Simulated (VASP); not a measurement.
These are LDA (Ceperley-Alder, Perdew-Zunger), VASP's LDA PAW potentials (set 64) (plane waves; VASP 6.6.1) values and carry that method's errors.

VASP ran on this input.

POSCAR:
```
MgNi3C
1.0
  3.6278270000   0.0000000000   0.0000000000
  0.0000000000   3.6278270000   0.0000000000
  0.0000000000   0.0000000000   3.6278270000
Mg Ni C
1 3 1
direct
  0.0000000000   0.0000000000   0.0000000000
  0.0000000000   0.5000000000   0.5000000000
  0.5000000000   0.0000000000   0.5000000000
  0.5000000000   0.5000000000   0.0000000000
  0.5000000000   0.5000000000   0.5000000000
```

File KPOINTS:
```
K-points
0
Gamma
  9 9 9
```

INCAR:
```
ALGO=Normal
EDIFF=1E-6
ENCUT=400
ISIF=2
ISMEAR=0
ISPIN=2
LASPH=.TRUE.
LCHARG=.FALSE.
LMAXMIX=4
LORBIT=11
LREAL=.FALSE.
LWAVE=.FALSE.
NELM=100
PREC=Accurate
SIGMA=0.2
SYSTEM=MgNi3C
```

POTCAR, in this order: Mg Ni C (LDA.64 set). Program: vasp_std. The INCAR's line for the spin-polarised start is left out here.

Output

OSZICAR:
```
       N       E                     dE             d eps       ncg     rms          rms(c)
DAV:   1     0.202637249569E+03    0.20264E+03   -0.14287E+04  3660   0.158E+03
DAV:   2    -0.216658457580E+02   -0.22430E+03   -0.21359E+03  3538   0.320E+02
DAV:   3    -0.375098673254E+02   -0.15844E+02   -0.15320E+02  4035   0.103E+02
DAV:   4    -0.380100090215E+02   -0.50014E+00   -0.49814E+00  3994   0.181E+01
DAV:   5    -0.380225740139E+02   -0.12565E-01   -0.12550E-01  4179   0.265E+00    0.315E+01
DAV:   6    -0.371422938993E+02    0.88028E+00   -0.54935E+01  4464   0.133E+02    0.201E+01
DAV:   7    -0.327794331778E+02    0.43629E+01   -0.20575E+01  4138   0.836E+01    0.607E+00
DAV:   8    -0.327057658809E+02    0.73667E-01   -0.96878E-01  4277   0.937E+00    0.280E+00
DAV:   9    -0.326660504727E+02    0.39715E-01   -0.51021E-02  4981   0.313E+00    0.915E-01
DAV:  10    -0.326638236883E+02    0.22268E-02   -0.85855E-03  3968   0.791E-01    0.285E-01
DAV:  11    -0.326634192892E+02    0.40440E-03   -0.69658E-04  4510   0.243E-01    0.129E-01
DAV:  12    -0.326634793470E+02   -0.60058E-04   -0.18404E-04  4714   0.179E-01    0.476E-02
DAV:  13    -0.326634700657E+02    0.92813E-05   -0.12536E-05  4523   0.441E-02    0.230E-02
DAV:  14    -0.326634696262E+02    0.43948E-06   -0.50007E-06  4444   0.272E-02
   1 F= -.32663470E+02 E0= -.32623454E+02  d E =-.800321E-01  mag=     0.0010
```

File OUTCAR:
```
------------------------ aborting loop because EDIFF is reached ----------------------------------------
  FORCE on cell =-STRESS in cart. coord.  units (eV):
  Direction    XX          YY          ZZ          XY          YZ          ZX
  --------------------------------------------------------------------------------------
  Total        6.1548798      6.1548798      6.1548798     -0.0000000     -0.0000000      0.0000000
  in kB      206.5334757    206.5334757    206.5334757     -0.0000000     -0.0000000      0.0000000
  external PRESSURE =     206.5334757 kB  Pullay stress =       0.0000000 kB
  volume of cell :       47.75
      direct lattice vectors                 reciprocal lattice vectors
     3.627827000  0.000000000  0.000000000     0.275647102  0.000000000  0.000000000
     0.000000000  3.627827000  0.000000000     0.000000000  0.275647102  0.000000000
     0.000000000  0.000000000  3.627827000     0.000000000  0.000000000  0.275647102
 POSITION                                       TOTAL-FORCE (eV/Angst)
 -----------------------------------------------------------------------------------
      0.00000      0.00000      0.00000         0.000000      0.000000      0.000000
      0.00000      1.81391      1.81391         0.000000      0.000000      0.000000
      1.81391      0.00000      1.81391         0.000000      0.000000      0.000000
      1.81391      1.81391      0.00000         0.000000      0.000000      0.000000
      1.81391      1.81391      1.81391         0.000000      0.000000      0.000000
 -----------------------------------------------------------------------------------
    total drift:                                0.000000     -0.000000     -0.000000
  FREE ENERGIE OF THE ION-ELECTRON SYSTEM (eV)
  ---------------------------------------------------
  free  energy   TOTEN  =       -32.6634696262 eV

  energy  without entropy=      -32.5834375429  energy(sigma->0) =      -32.62345358

 total charge

# of ion       s       p       d       tot
------------------------------------------
    1        0.215   0.218   0.052   0.484
    2        0.537   0.734   8.557   9.827
    3        0.537   0.734   8.557   9.827
    4        0.537   0.734   8.557   9.827
    5        0.892   1.640   0.000   2.532
--------------------------------------------------
tot          2.716   4.059  25.721  32.496

 magnetization (x)

# of ion       s       p       d       tot
------------------------------------------
    1       -0.000   0.000  -0.000  -0.000
    2        0.000   0.000   0.001   0.001
    3        0.000   0.000   0.001   0.001
    4        0.000   0.000   0.001   0.001
    5        0.000   0.000   0.000   0.000
--------------------------------------------------
tot          0.000   0.000   0.002   0.002
```
(Selected blocks of OUTCAR.)

OUTCAR:
```
 val. band max:        9.3523488893   @ k =   0.4444   0.2222   0.0000

 cond. band min:       9.4119267846   @ k =   0.3333   0.1111   0.0000


 Fermi energy:         9.3744398876

 spin component 1

 k-point     1 :       0.0000    0.0000    0.0000
  band No.  band energies     occupation
      1      -5.2174      1.00000
      2       2.2236      1.00000
      3       5.1906      1.00000
      4       5.1906      1.00000
      5       5.1906      1.00000
      6       5.4452      1.00000
      7       5.4452      1.00000
      8       5.4452      1.00000
      9       5.5833      1.00000
     10       5.5833      1.00000
     11       7.3014      1.00000
     12       7.3014      1.00000
     13       7.6200      1.00000
     14       7.6200      1.00000
     15       7.6200      1.00000
     16       8.4500      1.00000
     17       8.4500      1.00000
     18       8.4500      1.00000
     19       8.7406      1.00000
     20      13.5793      0.00000
     21      15.0591      0.00000
     22      15.0591      0.00000
     23      15.0862      0.00000
     24      15.0862      0.00000
     25      15.0862      0.00000

 k-point     2 :       0.1111    0.0000    0.0000
  band No.  band energies     occupation
      1      -5.1248      1.00000
      2       2.2845      1.00000
      3       4.7822      1.00000
      4       4.9321      1.00000
      5       4.9321      1.00000
      6       5.2161      1.00000
      7       5.6387      1.00000
      8       5.6387      1.00000
      9       5.6491      1.00000
     10       5.6722      1.00000
     11       7.3019      1.00000
     12       7.5131      1.00000
     13       7.5905      1.00000
     14       7.6317      1.00000
     15       7.6317      1.00000
     16       8.4501      1.00000
     17       8.5528      1.00000
     18       8.5528      1.00000
     19       8.6878      1.00000
     20      13.6394      0.00000
     21      14.2702      0.00000
...
```

At this cut-off the stress carries a Pulay error, which pulls relaxed volumes low. The run has a spin-polarised start. The compound is a metal here: the printed band edges are only the levels of the k-mesh nearest the Fermi energy, and the space between them is no band gap.

The structure comes from a computed database's MgNi3C entry; how it stands against other phases isn't given here. The cell was not relaxed at this level. It was compressed on purpose: the lattice in the POSCAR is a starting cell's (a = 3.701864 Å) scaled by 0.98, which changes the volume by -5.9 %.
